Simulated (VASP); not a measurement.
**YCo2Ge2: structure and properties in VASP**

What structure does YCo2Ge2 take at this level, and what are its properties? The steps: magnetic order: ferromagnetic, magnetic order: antiferromagnetic within the cell, magnetic order: antiferromagnetic, q = (0, 0, 1/2), magnetic order: antiferromagnetic, q = (1/2, 1/2, 1/2), magnetic order: antiferromagnetic, q = (1/2, 0, 0), the orders side by side, relaxing cell and atoms (LDA), second relaxation, density, ELF and potential (LDA), bands along the symmetry lines (LDA), total and projected DOS (LDA), vibrations at Γ (LDA), volume scan with LDA and fit for LDA. The start is a computed cell from the Materials Project.

Main program and level: VASP 6.6.1; LDA, spin-polarised from a ferromagnetic start; plane waves and PAW (Y_sv, Co, Ge_d), in the first sound run; inputs show where later runs differ.

## Step 1: The starting structure

It takes space group I4/mmm (No. 139, tetragonal). The conventional cell has a = 3.931 Å, b = 3.931 Å, c = 10.051 Å, α = 90.00°, β = 90.00°, γ = 90.00°. Nearest to Y lie 8 Ge at 3.07 Å and 8 Co at 3.19 Å. Nearest to Co lie 4 Ge at 2.31 Å and 4 Co at 2.78 Å and 4 Y at 3.19 Å. Nearest to Ge lie 4 Co at 2.31 Å and 1 Ge at 2.59 Å and 4 Y at 3.07 Å. Farther neighbours are not listed.

As a file:

```xyz
5
Lattice="0.0000 -3.9308 0.0000 -3.9308 0.0000 0.0000 1.9654 -1.9654 -5.0255" Properties=species:S:1:pos:R:3 pbc="T T T"
Y     0.0000    0.0000    0.0000
Co   -1.9654   -3.9308   -2.5128
Co    0.0000   -1.9654   -2.5128
Ge    0.0000   -3.9308   -3.7301
Ge   -1.9654   -1.9654   -1.2954
```

## Step 2: Magnetic order: ferromagnetic

The properties of a magnet depend on its order, so a few collinear patterns are compared first on the cell as listed, beginning with all moments parallel. LDA, the lowest rung, knows the local density alone.

The input, INCAR:

```
SYSTEM = YCo2Ge2
PREC = Accurate
ENCUT = 410
EDIFF = 1E-06
NELM = 100
ISMEAR = 1
SIGMA = 0.2
LREAL = .FALSE.
ALGO = Normal
GGA = CA
NBANDS = 40
ISPIN = 2
MAGMOM = 0 2 2 0 0
LASPH = .TRUE.
LMAXMIX = 4
LORBIT = 11
LWAVE = .FALSE.
LCHARG = .FALSE.
KPAR = 8
ISIF = 2
```

The input, POSCAR:

```
YCo2Ge2
1.0
    0.0000000000     -3.9307702158      0.0000000000
   -3.9307702158      0.0000000000      0.0000000000
    1.9653851079     -1.9653851079     -5.0255028353
Y Co Ge
1 2 2
Direct
    0.0000000000      0.0000000000      0.0000000000
    0.7500000000      0.7500000000      0.5000000000
    0.2500000000      0.2500000000      0.5000000000
    0.6288805400      0.3711194600      0.7422389200
    0.3711194600      0.6288805400      0.2577610800
```

The input, KPOINTS:

```
Automatic mesh
0
Gamma
6 6 6
0 0 0
```

The projector-augmented-wave data sets are Y_sv, Co and Ge_d (LDA family, release 64).

Launch:

```
mpirun -np 8 vasp_std
```

Output:

```text
[banner, memory and clock lines left out]
running    8 mpi-ranks, on    1 nodes
 distrk:  each k-point on    1 cores,    8 groups
 distr:  one band on    1 cores,    1 groups

 POSCAR found type information on POSCAR Y CoGe
 POSCAR found :  3 types and       5 ions
|                                                                             |
|           W    W    AA    RRRRR   N    N  II  N    N   GGGG   !!!           |
|           W    W   A  A   R    R  NN   N  II  NN   N  G    G  !!!           |
|           W    W  A    A  R    R  N N  N  II  N N  N  G       !!!           |
|           W WW W  AAAAAA  RRRRR   N  N N  II  N  N N  G  GGG   !            |
|           WW  WW  A    A  R   R   N   NN  II  N   NN  G    G                |
|           W    W  A    A  R    R  N    N  II  N    N   GGGG   !!!           |
|                                                                             |
|     For optimal performance we recommend to set                             |
|       NCORE = 2 up to number-of-cores-per-socket                            |
|     NCORE specifies how many cores store one orbital (NPAR=cpu/NCORE).      |
|     This setting can greatly improve the performance of VASP for DFT.       |
|     The default, NCORE=1 might be grossly inefficient on modern             |
|     multi-core architectures or massively parallel machines. Do your        |
|     Unfortunately you need to use the default for GW and RPA                |
|     calculations (for HF NCORE is supported but not extensively tested      |
|     yet).                                                                   |
|                                                                             |

 LDA part: xc-table for (Slater(with rela. corr.)+CA(PZ))
 , standard interpolation
 POSCAR, INCAR and KPOINTS ok, starting setup
 FFT: planning ... GRIDC
 FFT: planning ... GRID_SOFT
 FFT: planning ... GRID
 WAVECAR not read
 entering main loop
       N       E                     dE             d eps       ncg     rms          rms(c)
DAV:   1     0.481410570500E+03    0.48141E+03   -0.22103E+04  5864   0.282E+03
DAV:   2     0.413482922306E+02   -0.44006E+03   -0.41751E+03  4800   0.686E+02
DAV:   3    -0.354462891704E+02   -0.76795E+02   -0.75115E+02  5320   0.181E+02
DAV:   4    -0.398559549840E+02   -0.44097E+01   -0.43812E+01  6480   0.483E+01
DAV:   5    -0.399861390661E+02   -0.13018E+00   -0.13013E+00  6336   0.784E+00    0.349E+01
DAV:   6    -0.465562771293E+02   -0.65701E+01   -0.47363E+01  6536   0.695E+01    0.289E+01
DAV:   7    -0.377532467358E+02    0.88030E+01   -0.43164E+01  5648   0.643E+01    0.197E+01
DAV:   8    -0.373013365964E+02    0.45191E+00   -0.30251E+00  6696   0.119E+01    0.977E+00
DAV:   9    -0.371956177664E+02    0.10572E+00   -0.35267E-01  6688   0.497E+00    0.456E+00
DAV:  10    -0.372095159150E+02   -0.13898E-01   -0.84377E-02  6392   0.241E+00    0.164E+00
DAV:  11    -0.372107500410E+02   -0.12341E-02   -0.12445E-02  6344   0.732E-01    0.588E-01
DAV:  12    -0.372103455732E+02    0.40447E-03   -0.19540E-03  6040   0.348E-01    0.327E-01
DAV:  13    -0.372102956130E+02    0.49960E-04   -0.36228E-04  6072   0.143E-01    0.127E-01
DAV:  14    -0.372102988685E+02   -0.32555E-05   -0.64099E-05  5992   0.523E-02    0.502E-02
DAV:  15    -0.372103141257E+02   -0.15257E-04   -0.25214E-05  6048   0.416E-02    0.303E-02
DAV:  16    -0.372103182555E+02   -0.41298E-05   -0.12275E-05  5008   0.253E-02    0.119E-02
DAV:  17    -0.372103189313E+02   -0.67579E-06   -0.25890E-06  3872   0.102E-02
   1 F= -.37210319E+02 E0= -.37213502E+02  d E =0.954953E-02  mag=     0.0001
```

Elapsed: 26 s, on 8 MPI ranks of Intel Xeon Platinum 8375C at 2.90GHz (Ice Lake), shared host; peak memory 2.1 GiB.

Lines that name or quote the potential files are left out of all logs, and their timing lines are given in words.

Parts of OUTCAR (step 2):

```text
ion  position               nearest neighbor table
   1  0.000  0.000  0.000-   4 3.07   5 3.07   5 3.07   4 3.07   4 3.07   5 3.07   5 3.07   4 3.07
                             2 3.19   2 3.19   3 3.19   2 3.19   3 3.19   3 3.19   3 3.19   2 3.19
   2  0.750  0.750  0.500-   4 2.31   5 2.31   5 2.31   4 2.31   3 2.78   3 2.78   3 2.78   3 2.78
                             1 3.19   1 3.19   1 3.19   1 3.19
   3  0.250  0.250  0.500-   4 2.31   5 2.31   5 2.31   4 2.31   2 2.78   2 2.78   2 2.78   2 2.78
                             1 3.19   1 3.19   1 3.19   1 3.19
   4  0.629  0.371  0.742-   2 2.31   3 2.31   3 2.31   2 2.31   5 2.59   1 3.07   1 3.07   1 3.07
                             1 3.07
   5  0.371  0.629  0.258-   2 2.31   3 2.31   3 2.31   2 2.31   4 2.59   1 3.07   1 3.07   1 3.07
                             1 3.07

  LATTYP: Found a body centered tetragonal cell.
 ALAT       =     3.9307702158
 C/A-ratio  =     2.5570066727

 Subroutine GETGRP returns: Found 16 space group operations
 (whereof 16 operations were pure point group operations)

The static configuration has the point symmetry D_4h.

 Found     30 irreducible k-points:

   k-points           NKPTS =     30   k-points in BZ     NKDIM =     30   number of bands    NBANDS=     40

   dimension x,y,z NGX =    28 NGY =   28 NGZ =   40
   dimension x,y,z NGXF=    56 NGYF=   56 NGZF=   80

   ENCUT  =  410.0 eV  30.13 Ry    5.49 a.u.   6.49  6.49  9.48*2*pi/ulx,y,z

   NELECT =      57.0000    total number of electrons

 k-points in reciprocal lattice and weights: Automatic mesh
   0.00000000  0.00000000  0.00000000       0.005
   0.16666667  0.00000000 -0.00000000       0.037
   0.33333333  0.00000000 -0.00000000       0.037
   0.50000000  0.00000000  0.00000000       0.019
   0.16666667  0.16666667  0.00000000       0.019
   0.33333333  0.16666667 -0.00000000       0.074
   0.50000000  0.16666667  0.00000000       0.074
  -0.33333333  0.16666667  0.00000000       0.074
  -0.16666667  0.16666667  0.00000000       0.037
[...]
-0.16666667  0.16666667  0.33333333       0.019
   0.00000000  0.00000000  0.50000000       0.005

 average (electrostatic) potential at core
       1 -32.9262       2 -80.5671       3 -80.5671       4 -72.1530       5 -72.1530

 E-fermi :   7.4677

 spin component 1
 k-point     1 :       0.0000    0.0000    0.0000
  band No.  band energies     occupation
    ...
     26       6.6592      1.00000
     27       6.6592      1.00000
     28       6.7718      1.00000
     29       6.9899      1.00187
     30       7.2502      1.03199
     31       9.8778     -0.00000
     32       9.8778     -0.00000
     33      10.3980     -0.00000
     34      11.6758      0.00000
     35      11.9115      0.00000
    ...

 k-point     2 :       0.1667    0.0000   -0.0000
  band No.  band energies     occupation
    ...
     25       6.4094      1.00000
     26       6.4638      1.00000
     27       6.6109      1.00000
     28       6.6318      1.00000
     29       7.0851      1.01047
     30       7.6058      0.04358
     31       8.8631     -0.00000
     32       9.5252     -0.00000
     33      11.3222     -0.00000
     34      11.8359      0.00000
    ...

 k-point     3 :       0.3333    0.0000   -0.0000
  band No.  band energies     occupation
    ...
     24       6.0777      1.00000
     25       6.1154      1.00000
     26       6.2716      1.00000
     27       6.2989      1.00000
     28       6.5807      1.00000
     29       7.5913      0.07226
     30       7.7633     -0.02863
     31       8.9684     -0.00000
     32      10.2163     -0.00000
     33      10.4272     -0.00000
    ...

 k-point     4 :       0.5000    0.0000    0.0000
  band No.  band energies     occupation
    ...
     24       5.7757      1.00000
     25       5.9920      1.00000
     26       5.9932      1.00000
     27       6.2402      1.00000
     28       6.4859      1.00000
     29       7.6009      0.05263
     30       8.7660     -0.00000
     31       9.1594     -0.00000
     32      10.1748     -0.00000
     33      10.4018     -0.00000
    ...

 k-point     5 :       0.1667    0.1667    0.0000
  band No.  band energies     occupation
    ...
     25       6.3428      1.00000
     26       6.4253      1.00000
     27       6.5333      1.00000
     28       6.5335      1.00000
     29       6.9808      1.00154
     30       7.5697      0.12447
     31       7.9900     -0.00069
     32      10.6917     -0.00000
     33      11.1331     -0.00000
     34      11.1861     -0.00000
    ...

 k-point     6 :       0.3333    0.1667   -0.0000
  band No.  band energies     occupation
    ...
     25       6.1074      1.00000
     26       6.2783      1.00000
     27       6.3312      1.00000
     28       6.5496      1.00000
     29       7.0881      1.01095
     30       7.7732     -0.02643
     31       8.0862     -0.00006
     32      10.7939     -0.00000
     33      10.9295     -0.00000
     34      11.3676     -0.00000
    ...

  Total       -3.3010146     -3.3010146     -3.2207994      0.0000000     -0.0000000     -0.0000000
  in kB      -68.1119299    -68.1119299    -66.4567988      0.0000000     -0.0000000     -0.0000000
  external PRESSURE =     -67.5602195 kB  Pullay stress =       0.0000000 kB

  energy-cutoff  :      410.00
  volume of cell :       77.65
      direct lattice vectors                 reciprocal lattice vectors
     0.000000000 -3.930770216  0.000000000     0.000000000 -0.254403067  0.099492532
    -3.930770216  0.000000000  0.000000000    -0.254403067  0.000000000 -0.099492532
     1.965385108 -1.965385108 -5.025502835     0.000000000  0.000000000 -0.198985063

 POSITION                                       TOTAL-FORCE (eV/Angst)
 -----------------------------------------------------------------------------------
      0.00000      0.00000      0.00000        -0.000000      0.000000     -0.000000
     -1.96539     -3.93077     -2.51275         0.000000      0.000000     -0.000000
      0.00000     -1.96539     -2.51275        -0.000000     -0.000000     -0.000000
     -0.00000     -3.93077     -3.73012         0.000000     -0.000000      0.131561
     -1.96539     -1.96539     -1.29538        -0.000000      0.000000     -0.131561
 -----------------------------------------------------------------------------------
    total drift:                               -0.000000     -0.000000      0.000000

  FREE ENERGIE OF THE ION-ELECTRON SYSTEM (eV)
  ---------------------------------------------------
  free  energy   TOTEN  =       -37.2103189313 eV

  energy  without entropy=      -37.2198684619  energy(sigma->0) =      -37.21350211

 total charge
# of ion       s       p       d       f       tot
--------------------------------------------------
    1        2.172   6.361   1.015   0.039   9.587
    2        0.429   0.511   7.471   0.000   8.411
    3        0.429   0.511   7.471   0.000   8.411
    4        1.131   1.369  10.098   0.000  12.598
    5        1.131   1.369  10.098   0.000  12.598
--------------------------------------------------
tot          5.293  10.120  36.151   0.039  51.604

 magnetization (x)
# of ion       s       p       d       f       tot
--------------------------------------------------
    1       -0.000  -0.000  -0.000  -0.000  -0.000
    2        0.000  -0.000   0.000   0.000   0.000
    3        0.000  -0.000   0.000   0.000   0.000
    4       -0.000  -0.000  -0.000   0.000  -0.000
    5       -0.000  -0.000  -0.000   0.000  -0.000
--------------------------------------------------
tot         -0.000  -0.000   0.001  -0.000   0.000

[... 6 further parts left out ...]
```

The k-mesh is coarse for a metal. At this level the cell is under a tension of 6.8 GPa, so at these settings it is away from equilibrium.

This step gave:

```yaml
scf_cycles: 17
electrons: 57
bands: 40
irreducible_k_points: 30
symmetry_operations: 16
free_energy_toten: -37.21 eV
energy_at_zero_smearing: -37.21 eV
fermi_energy: 7.468 eV
pressure: -6.756 GPa
metallic: yes
```

The spin moment in the PAW sphere vanishes on all atoms.

Force by atom:

| atom | x (eV/Å) | y (eV/Å) | z (eV/Å) | size |
| --- | --- | --- | --- | --- |
| Y1 | 0.000 | 0.000 | 0.000 | 0.000 |
| Co2 | 0.000 | 0.000 | 0.000 | 0.000 |
| Co3 | 0.000 | 0.000 | 0.000 | 0.000 |
| Ge4 | 0.000 | 0.000 | 0.132 | 0.132 |
| Ge5 | 0.000 | 0.000 | -0.132 | 0.132 |

The moments fall under 0.1 μB, and the mesh shows no gap.

[end of part 1 of 10]

[Lines on the potential files, build, host, timing and source positions are cut from VASP's logs without a mark.]

[Logs are printed without paths, hosts, clocks, repeated set-up lines and the standing remarks that a program may print on its own settings, such as how far it seeks lower states.]

[Hosts, paths, dates, database ids (printed as entryN), source tags and the programs' standing remarks are cut or masked in the printed files.]

[A measured line is paired with the nearest computed mode of its activity, which favours agreement.]

[In band tables of VASP the shares of atoms and orbitals are scaled to a sum of 1 inside the atoms' spheres.]
